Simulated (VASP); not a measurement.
# La2SbO2 (I4/mmm) in VASP: settings compared

Aim: see how the results for La2SbO2 move with the level of theory and the settings. Levels: AM05, PBEsol. Tasks: relaxation of cell and atoms.

All numbers are computed with VASP 6.6.1; they aren't measurements. Logs are shortened: lines on timing, memory, paths and dates and some standing lists are left out, and cuts for length are marked.

**1. Starting point**

Symmetry: I4/mmm, No. 139, tetragonal system. The conventional cell has a = 4.067 Å, b = 4.067 Å, c = 13.705 Å, α = 90.00°, β = 90.00°, γ = 90.00°. La (site symmetry 4mm) is surrounded by 4 O at 2.34 Å. Sb (site symmetry 4/mmm) is surrounded by 8 La at 3.66 Å and 8 O at 3.98 Å and 4 Sb at 4.07 Å. O (site symmetry -4m2) is surrounded by 4 La at 2.34 Å.

The cell was built by a generator and needn't be a form met in nature.

**2. Relaxation of cell and atoms, AM05**

INCAR reads:

```
SYSTEM = La2SbO2
  ALGO = Normal
  EDIFF = 1E-6
  EDIFFG = -0.01
  ENCUT = 600
  GGA = AM
  IBRION = 2
  ISIF = 3
  ISMEAR = 0
  LASPH = .TRUE.
  LCHARG = .FALSE.
  LREAL = .FALSE.
  LWAVE = .FALSE.
  NELM = 80
  NSW = 90
  PREC = Accurate
  SIGMA = 0.03
```

KPOINTS reads:

```
k-points
0
G
  10 10 10
  0 0 0
```

POSCAR reads:

```
La2SbO2
1.0
   -2.0337000000      2.0337000000      6.8525000000
    2.0337000000     -2.0337000000      6.8525000000
    2.0337000000      2.0337000000     -6.8525000000
La Sb O
2 1 2
Direct
    0.3344380000      0.3344380000      0.0000000000
    0.6655620000      0.6655620000      0.0000000000
    0.0000000000      0.0000000000      0.0000000000
    0.7500000000      0.2500000000      0.5000000000
    0.2500000000      0.7500000000      0.5000000000
```

Potentials or basis: VASP PAW PBE potentials, release 64 (La, Sb, O).

Command:

```bash
$ cat potpaw_PBE.64/La/POTCAR potpaw_PBE.64/Sb/POTCAR potpaw_PBE.64/O/POTCAR > POTCAR
$ mpirun -np 1 vasp_std > vasp.out
```

OUTCAR:

```text
SYSTEM = La2SbO2
   EDIFF = 1E-6
   EDIFFG = -0.01
   ENCUT = 600
   GGA = AM
   IBRION = 2
   ISIF = 3
   ISMEAR = 0
   LASPH = .TRUE.
   LREAL = .FALSE.
   NELM = 80
   NSW = 90
   PREC = Accurate

 ion  position               nearest neighbor table
   1  0.334  0.334  0.000-   4 2.34   5 2.34   5 2.34   4 2.34   3 3.66   3 3.66   3 3.66   3 3.66

   2  0.666  0.666  0.000-   4 2.34   5 2.34   5 2.34   4 2.34   3 3.66   3 3.66   3 3.66   3 3.66

   3  0.000  0.000  0.000-   2 3.66   2 3.66   2 3.66   1 3.66   2 3.66   1 3.66   1 3.66   1 3.66

   4  0.750  0.250  0.500-   2 2.34   1 2.34   1 2.34   2 2.34
   5  0.250  0.750  0.500-   2 2.34   1 2.34   1 2.34   2 2.34

  LATTYP: Found a body centered tetragonal cell.
 ALAT       =     4.0674000000
 C/A-ratio  =     3.3694743571

  Lattice vectors:

 A1 = (  -2.0337000000,   2.0337000000,   6.8525000000)
 A2 = (   2.0337000000,  -2.0337000000,   6.8525000000)
 A3 = (   2.0337000000,   2.0337000000,  -6.8525000000)

Analysis of symmetry for initial positions (statically):
=====================================================================
 Subroutine PRICEL returns:
 Original cell was already a primitive cell.

 Routine SETGRP: Setting up the symmetry group for a
 body centered tetragonal supercell.

 Subroutine GETGRP returns: Found 16 space group operations
 (whereof 16 operations were pure point group operations)
 out of a pool of 16 trial point group operations.

The static configuration has the point symmetry D_4h.

Analysis of symmetry for dynamics (positions and initial velocities):
=====================================================================
 Subroutine PRICEL returns:
 Original cell was already a primitive cell.

 Routine SETGRP: Setting up the symmetry group for a
 body centered tetragonal supercell.

 Subroutine GETGRP returns: Found 16 space group operations
 (whereof 16 operations were pure point group operations)
 out of a pool of 16 trial point group operations.

The dynamic configuration has the point symmetry D_4h.

 Subroutine INISYM returns: Found 16 space group operations
 (whereof 16 operations are pure point group operations),
 and found     1 'primitive' translations

----------------------------------------------------------------------------------------

                                     Primitive cell

  volume of cell :     113.3660

  direct lattice vectors                    reciprocal lattice vectors
    -2.033700000  2.033700000  6.852500000     0.000000000  0.245857304  0.072966071
     2.033700000 -2.033700000  6.852500000     0.245857304  0.000000000  0.072966071
     2.033700000  2.033700000 -6.852500000     0.245857304  0.245857304  0.000000000

  length of vectors
     7.431596573  7.431596573  7.431596573     0.256456354  0.256456354  0.347694734

  position of ions in fractional coordinates (direct lattice)
     0.334438000  0.334438000  0.000000000
     0.665562000  0.665562000  0.000000000
     0.000000000  0.000000000  0.000000000
     0.750000000  0.250000000  0.500000000
     0.250000000  0.750000000  0.500000000

  ion indices of the primitive-cell ions
   primitive index   ion index
                 1           1
                 2           2
                 3           3
                 4           4
                 5           5

----------------------------------------------------------------------------------------

 KPOINTS: k-points

Automatic generation of k-mesh.
 Grid dimensions read from file:
 generate k-points for:   10   10   10

 Generating k-lattice:

  Cartesian coordinates                     Fractional coordinates (reciprocal lattice)
     0.000000000  0.024585730  0.007296607     0.100000000  0.000000000  0.000000000
     0.024585730  0.000000000  0.007296607     0.000000000  0.100000000  0.000000000
     0.024585730  0.024585730  0.000000000     0.000000000  0.000000000  0.100000000

  Length of vectors
     0.025645635  0.025645635  0.034769473

  Shift w.r.t. Gamma in fractional coordinates (k-lattice)
[... 48 lines left out ...]
  ext. energy  EPLUGINS =         0.00000000
  ---------------------------------------------------
  free energy    TOTEN  =       -38.13231562 eV

  energy without entropy =      -38.13146131  energy(sigma->0) =      -38.13188847

------------------------ aborting loop because EDIFF is reached ----------------------------------------

  FORCE on cell =-STRESS in cart. coord.  units (eV):
  Direction    XX          YY          ZZ          XY          YZ          ZX
  --------------------------------------------------------------------------------------
  -------------------------------------------------------------------------------------
  Total       -0.2753866     -0.2753866      0.8685417      0.0000000      0.0000000      0.0000000
  in kB       -3.8919802     -3.8919802     12.2749137      0.0000000      0.0000000      0.0000000
  external PRESSURE =       1.4969844 kB  Pullay stress =       0.0000000 kB
[... 98 lines left out ...]
  FREE ENERGIE OF THE ION-ELECTRON SYSTEM (eV)
  ---------------------------------------------------
  free  energy   TOTEN  =       -38.1611021842 eV

  energy  without entropy=      -38.1602623485  energy(sigma->0) =      -38.16068227

 E-fermi :   7.2543     XC(G=0):  -9.9971

 val. band max:        7.2498780599   @ k =  -0.1000   0.1000   0.0000
 cond. band min:       7.2609873944   @ k =  -0.2000  -0.2000   0.1000
 fundamental gap:      0.0111093346
 Fermi energy:         7.2542939197

 k-point     1 :       0.0000    0.0000    0.0000
  band No.  band energies     occupation
      1     -24.8434      2.00000
      2     -24.5863      2.00000
      3     -12.1746      2.00000
      4     -10.7921      2.00000
      5      -8.7180      2.00000
      6      -8.7180      2.00000
[... 613 lines left out ...]
     22       9.6429      0.00000
     23       9.7698      0.00000

 [... further k-points ...]

[... ionic steps 4 to 9 ...]

--------------------------------------- Ionic step       10  -------------------------------------------

 number of electron      39.0000001 magnetization

------------------------ aborting loop because EDIFF is reached ----------------------------------------

  FORCE on cell =-STRESS in cart. coord.  units (eV):
  Direction    XX          YY          ZZ          XY          YZ          ZX
  --------------------------------------------------------------------------------------
  -------------------------------------------------------------------------------------
  Total       -0.0183491     -0.0183491      0.0268935      0.0000000      0.0000000      0.0000000
  in kB       -0.2631115     -0.2631115      0.3856319      0.0000000      0.0000000      0.0000000
  external PRESSURE =      -0.0468637 kB  Pullay stress =       0.0000000 kB
[... 63 lines left out ...]
  energy  without entropy=      -38.1737151754  energy(sigma->0) =      -38.17413971

--------------------------------------- Ionic step       12  -------------------------------------------

 number of electron      39.0000001 magnetization

 Free energy of the ion-electron system (eV)
  ---------------------------------------------------
  ext. energy  EPLUGINS =         0.00000000
  ---------------------------------------------------
  free energy    TOTEN  =       -38.17458969 eV

  energy without entropy =      -38.17374051  energy(sigma->0) =      -38.17416510

 E-fermi :   7.2608     XC(G=0): -10.0014

 val. band max:        7.2570001807   @ k =  -0.1000   0.1000   0.0000
 cond. band min:       7.2673494532   @ k =  -0.2000  -0.2000   0.1000
 fundamental gap:      0.0103492725
 Fermi energy:         7.2608445932

 k-point     1 :       0.0000    0.0000    0.0000
  band No.  band energies     occupation
      1     -24.8311      2.00000
      2     -24.5738      2.00000
      3     -12.1655      2.00000
      4     -10.7807      2.00000
      5      -8.7059      2.00000
      6      -8.7059      2.00000
[... 613 lines left out ...]
     22       9.6542      0.00000
     23       9.7821      0.00000

 [... further k-points ...]
[... 5 lines left out ...]
  --------------------------------------------------------------------------------------
  -------------------------------------------------------------------------------------
  Total       -0.0295570     -0.0295570     -0.0009959      0.0000000      0.0000000      0.0000000
  in kB       -0.4238903     -0.4238903     -0.0142822      0.0000000      0.0000000      0.0000000
  external PRESSURE =      -0.2873542 kB  Pullay stress =       0.0000000 kB
[... 20 lines left out ...]
  FREE ENERGIE OF THE ION-ELECTRON SYSTEM (eV)
  ---------------------------------------------------
  free  energy   TOTEN  =       -38.1745896920 eV

  energy  without entropy=      -38.1737405052  energy(sigma->0) =      -38.17416510

 reached required accuracy - stopping structural energy minimisation
```

It took 43 min on 1 thread of Intel Xeon 6975P-C (Granite Rapids), shared host; peak memory 0.81 GiB.

What came out:

* Free energy: -38.1746 eV
* Relaxed volume: 22.34 Å³/atom
* Relaxed cell: a = 7.503 Å, b = 7.503 Å, c = 7.503 Å, α = 149.00°, β = 149.00°, γ = 44.41°
* Space group after relaxing (to 0.05 Å): I4/mmm (No. 139)
* Energy gained by relaxing: 8.5 meV/atom
* Ionic steps: 12
* Pressure after relaxing: 0.0 GPa
* Largest force after relaxing: 0.005 eV/Å
* Band gap on the k mesh: none (metal or under the smearing width)

Forces in eV/Å, atoms in the order of the input:
```
La   0.000  0.000  0.005
La   0.000  0.000 -0.005
Sb   0.000  0.000  0.000
O    0.000  0.000  0.000
O    0.000  0.000  0.000
```

Step by step:
| step | energy change (eV) | largest force (eV/Å) | pressure (GPa) | volume (Å³) |
| --- | --- | --- | --- | --- |
| 1 | 0.0000 | 0.6528 | 0.15 | 113.37 |
| 2 | -0.0284 | 0.0279 | -1.22 | 113.71 |
| 3 | -0.0288 | 0.0576 | -1.41 | 113.75 |
| 4 | -0.0416 | 0.0483 | 0.23 | 111.11 |
| 5 | -0.0420 | 0.0483 | -0.01 | 111.47 |
| 6 | -0.0422 | 0.0058 | 0.06 | 111.53 |
| 7 | -0.0422 | 0.0234 | 0.10 | 111.57 |
| 8 | -0.0422 | 0.0136 | -0.07 | 111.82 |
| 9 | -0.0422 | 0.0182 | 0.02 | 111.69 |
| 10 | -0.0422 | 0.0147 | 0.00 | 111.73 |
| 11 | -0.0422 | 0.0155 | -0.01 | 111.74 |
| 12 | -0.0423 | 0.0050 | -0.03 | 111.72 |

Final structure:
```xyz
5
Lattice="-2.0051 2.0051 6.9465 2.0051 -2.0051 6.9465 2.0051 2.0051 -6.9465" Properties=species:S:1:pos:R:3 pbc="T T T"
La    0.0000    0.0000    4.6930
La    0.0000    0.0000    9.2001
Sb    2.0051    2.0051   -6.9465
O     0.0000    2.0051    3.4733
O     2.0051    0.0000    3.4733
```

Caveat: the PAW data sets were made with another functional, which shifts forces and pressure a little; an odd number of electrons without spin polarisation forces a metal; a magnetic or distorted state may lie lower. The run has no spin-orbit coupling, so splittings on La, Sb are missing.

**3. Relaxation of cell and atoms, AM05**

This run uses another cell than the first one, of 22.34 Å³/atom, 0.985 times its volume.

INCAR, as its differences from that of step 2:

```diff
@@ -2,4 +2,4 @@
   ALGO = Normal
-  EDIFF = 1E-6
-  EDIFFG = -0.01
+  EDIFF = 1E-7
+  EDIFFG = -0.005
   ENCUT = 600
```

KPOINTS is that of step 2.

POSCAR reads:

```
La2SbO2                                 
1.0
   -2.0051363515      2.0051363515      6.9465483965
    2.0051363515     -2.0051363515      6.9465483965
    2.0051363515      2.0051363515     -6.9465483965
  La              Sb              O             
     2     1     2
Direct
     0.3377901776786487    0.3377901776786487    0.0000000000000000
     0.6622098223213513    0.6622098223213513    0.0000000000000000
     0.0000000000000000    0.0000000000000000    1.0000000000000000
     0.7500000000000000    0.2500000000000000    0.5000000000000000
     0.2500000000000000    0.7500000000000000    0.5000000000000000
```

Potentials or basis: VASP PAW PBE potentials, release 64 (La, Sb, O).

Command:

```bash
$ cat potpaw_PBE.64/La/POTCAR potpaw_PBE.64/Sb/POTCAR potpaw_PBE.64/O/POTCAR > POTCAR
$ mpirun -np 1 vasp_std > vasp.out
```

It took 18 min on 1 thread of Intel Xeon 6975P-C (Granite Rapids), shared host; peak memory 0.79 GiB.

The run converged. Its results:

```yaml
Free_energy: -38.1733 eV
Relaxed_volume: 22.33 Å³/atom
Relaxed_cell: a = 7.503 Å, b = 7.503 Å, c = 7.503 Å, α = 149.01°, β = 149.01°, γ = 44.40°
Space_group_after_relaxing_to_0.05_Å: I4/mmm (No. 139)
Energy_gained_by_relaxing: 0.0 meV/atom
Ionic_steps: 4
Pressure_after_relaxing: 0.0 GPa
Largest_force_after_relaxing: 0.003 eV/Å
Band_gap_on_the_k_mesh: none (metal or under the smearing width)
```

Forces on the atoms (eV/Å):
```
La   0.000  0.000 -0.003
La   0.000  0.000  0.003
Sb   0.000  0.000  0.000
O    0.000  0.000  0.000
O    0.000  0.000  0.000
```

Final structure:
```xyz
5
Lattice="-2.0046 2.0046 6.9473 2.0046 -2.0046 6.9473 2.0046 2.0046 -6.9473" Properties=species:S:1:pos:R:3 pbc="T T T"
La    0.0000    0.0000    4.6943
La    2.0046    2.0046    2.2531
Sb    0.0000    0.0000    0.0000
O     0.0000    2.0046    3.4737
O     2.0046    0.0000    3.4737
```

Levels at points of the mesh, in eV from the Fermi level:
```csv
k point,band 17,band 18,band 19,band 20,band 21,band 22
"(0.00, 0.00, 0.00)",-3.19,-1.02,0.60,0.60,1.57,2.25
"(0.50, 0.00, 0.00)",-3.39,-2.42,-1.24,0.77,2.25,2.38
"(0.50, 0.50, 0.00)",-2.98,-2.37,-2.28,-1.03,1.78,2.28
"(0.50, 0.50, 0.50)",-3.14,-2.00,0.54,0.54,1.72,1.81
```

Caveat: the PAW data sets were made with another functional, which shifts forces and pressure a little; an odd number of electrons without spin polarisation forces a metal; a magnetic or distorted state may lie lower.

**4. Relaxation of cell and atoms, PBEsol**

INCAR reads:

```
SYSTEM = La2SbO2
PREC = Accurate
ENCUT = 600
EDIFF = 1E-6
ISMEAR = 0
SIGMA = 0.03
LREAL = .False.
LASPH = .True.
NELM = 80
ALGO = Normal
ISIF = 3
LWAVE = .False.
LCHARG = .False.
GGA = PS
IBRION = 2
NSW = 90
EDIFFG = -0.01
```

KPOINTS reads:

```
regular mesh
0
Gamma
  10 10 10
  0 0 0
```

POSCAR reads:

```
La2SbO2
1.0
   -2.0337000000      2.0337000000      6.8525000000
    2.0337000000     -2.0337000000      6.8525000000
    2.0337000000      2.0337000000     -6.8525000000
La Sb O
2 1 2
Direct
    0.3344380000      0.3344380000      0.0000000000
    0.6655620000      0.6655620000      0.0000000000
    0.0000000000      0.0000000000      0.0000000000
    0.7500000000      0.2500000000      0.5000000000
    0.2500000000      0.7500000000      0.5000000000
```

Command:

```bash
$ cat potpaw_PBE.64/La/POTCAR potpaw_PBE.64/Sb/POTCAR potpaw_PBE.64/O/POTCAR > POTCAR
$ mpirun -np 1 vasp_std > vasp.out
```

Run time: 49 min. Hardware: 1 thread of Intel Xeon 6975P-C (Granite Rapids), shared host; peak memory 0.81 GiB.

Results (log left out):

```yaml
Free_energy: -39.4087 eV
Relaxed_volume: 22.21 Å³/atom
Relaxed_cell: a = 7.482 Å, b = 7.482 Å, c = 7.482 Å, α = 148.96°, β = 148.96°, γ = 44.47°
Space_group_after_relaxing_to_0.05_Å: I4/mmm (No. 139)
Energy_gained_by_relaxing: 9.6 meV/atom
Ionic_steps: 12
Pressure_after_relaxing: 0.0 GPa
Band_gap_on_the_k_mesh: none (metal or under the smearing width)
```

Forces in eV/Å, atoms in the order of the input:
```
La   0.000  0.000  0.003
La   0.000  0.000 -0.003
Sb   0.000  0.000  0.000
O    0.000  0.000  0.000
O    0.000  0.000  0.000
```

The path:
```tsv
step	energy change (eV)	largest force (eV/Å)	pressure (GPa)	volume (Å³)
1	0.0000	0.6807	-0.17	113.37
2	-0.0347	0.1141	-1.04	112.97
3	-0.0381	0.1222	-1.39	112.81
4	-0.0405	0.0445	1.32	109.14
5	-0.0477	0.0324	0.03	110.83
6	-0.0477	0.0309	0.05	110.79
7	-0.0479	0.0100	0.05	110.89
8	-0.0480	0.0020	0.04	110.95
9	-0.0479	0.0325	0.03	111.08
10	-0.0480	0.0113	0.04	110.99
11	-0.0480	0.0144	-0.09	111.12
12	-0.0480	0.0026	-0.01	111.04
```

Final structure:
```cif
data_structure
_symmetry_space_group_name_H-M 'P 1'
_symmetry_Int_Tables_number 1
_cell_length_a 7.4818
_cell_length_b 7.4818
_cell_length_c 7.4818
_cell_angle_alpha 148.957
_cell_angle_beta 148.957
_cell_angle_gamma 44.475
_cell_volume 111.04
loop_
_atom_site_label
_atom_site_type_symbol
_atom_site_fract_x
_atom_site_fract_y
_atom_site_fract_z
_atom_site_occupancy
La1 La 0.33819 0.33819 0.00000 1
La2 La 0.66181 0.66181 0.00000 1
Sb1 Sb 0.00000 0.00000 0.00000 1
O1 O 0.75000 0.25000 0.50000 1
O2 O 0.25000 0.75000 0.50000 1
```

Levels at points of the mesh, in eV from the Fermi level:
```csv
k point,band 17,band 18,band 19,band 20,band 21,band 22
"(0.00, 0.00, 0.00)",-3.16,-0.99,0.60,0.60,1.58,2.29
"(0.50, 0.00, 0.00)",-3.35,-2.40,-1.23,0.76,2.30,2.42
"(0.50, 0.50, 0.00)",-2.95,-2.37,-2.28,-1.03,1.81,2.32
"(0.50, 0.50, 0.50)",-3.10,-2.00,0.54,0.54,1.74,1.83
```

Caveat: the PAW data sets were made with another functional, which shifts forces and pressure a little; an odd number of electrons without spin polarisation forces a metal; a magnetic or distorted state may lie lower. The run has no spin-orbit coupling, so splittings on La, Sb are missing.

**5. Relaxation of cell and atoms, PBEsol**

This run uses another cell than the first one, of 22.21 Å³/atom, 0.979 times its volume.

INCAR, as its differences from that of step 4:

```diff
@@ -3,3 +3,3 @@
 ENCUT = 600
-EDIFF = 1E-6
+EDIFF = 1E-7
 ISMEAR = 0
@@ -16,2 +16,2 @@
 NSW = 90
-EDIFFG = -0.01
+EDIFFG = -0.005
```

KPOINTS is that of step 4.

POSCAR reads:

```
La2SbO2                                 
1.0
   -2.0021327538      2.0021327538      6.9253150240
    2.0021327538     -2.0021327538      6.9253150240
    2.0021327538      2.0021327538     -6.9253150240
  La              Sb              O             
     2     1     2
Direct
     0.3381884235511197    0.3381884235511197    0.0000000000000000
     0.6618115764488802    0.6618115764488802    0.0000000000000000
     0.0000000000000000    0.0000000000000000    0.0000000000000000
     0.7500000000000000    0.2500000000000000    0.5000000000000000
     0.2500000000000000    0.7500000000000000    0.5000000000000000
```

Command:

```bash
$ cat potpaw_PBE.64/La/POTCAR potpaw_PBE.64/Sb/POTCAR potpaw_PBE.64/O/POTCAR > POTCAR
$ mpirun -np 1 vasp_std > vasp.out
```

It took 8 min on 1 thread of Intel Xeon 6975P-C (Granite Rapids), shared host; peak memory 0.79 GiB.

It converged, with:

```yaml
Free_energy: -39.4068 eV
Pressure_after_relaxing: 0.0 GPa
Band_gap_on_the_k_mesh: none (metal or under the smearing width)
```

Forces on the atoms (eV/Å):
```
La   0.000  0.000  0.003
La   0.000  0.000 -0.003
Sb   0.000  0.000  0.000
O    0.000  0.000  0.000
O    0.000  0.000  0.000
```

Final structure:
```
CELL_PARAMETERS angstrom
-2.00213 2.00213 6.92532
2.00213 -2.00213 6.92532
2.00213 2.00213 -6.92532
ATOMIC_POSITIONS crystal
La 0.33819 0.33819 0.00000
La 0.66181 0.66181 0.00000
Sb 0.00000 0.00000 0.00000
O 0.75000 0.25000 0.50000
O 0.25000 0.75000 0.50000
```

Levels at points of the mesh, in eV from the Fermi level:
| k point | band 17 | band 18 | band 19 | band 20 | band 21 | band 22 |
| --- | --- | --- | --- | --- | --- | --- |
| (0.00, 0.00, 0.00) | -3.16 | -0.99 | 0.60 | 0.60 | 1.58 | 2.29 |
| (0.50, 0.00, 0.00) | -3.35 | -2.40 | -1.23 | 0.76 | 2.30 | 2.42 |
| (0.50, 0.50, 0.00) | -2.95 | -2.37 | -2.28 | -1.03 | 1.81 | 2.32 |
| (0.50, 0.50, 0.50) | -3.10 | -2.00 | 0.54 | 0.54 | 1.74 | 1.83 |

Caveat: the relaxation stopped at its first step, so nothing moved; the PAW data sets were made with another functional, which shifts forces and pressure a little; an odd number of electrons without spin polarisation forces a metal; a magnetic or distorted state may lie lower. Spin-orbit coupling is left out, which matters for the levels of La, Sb.
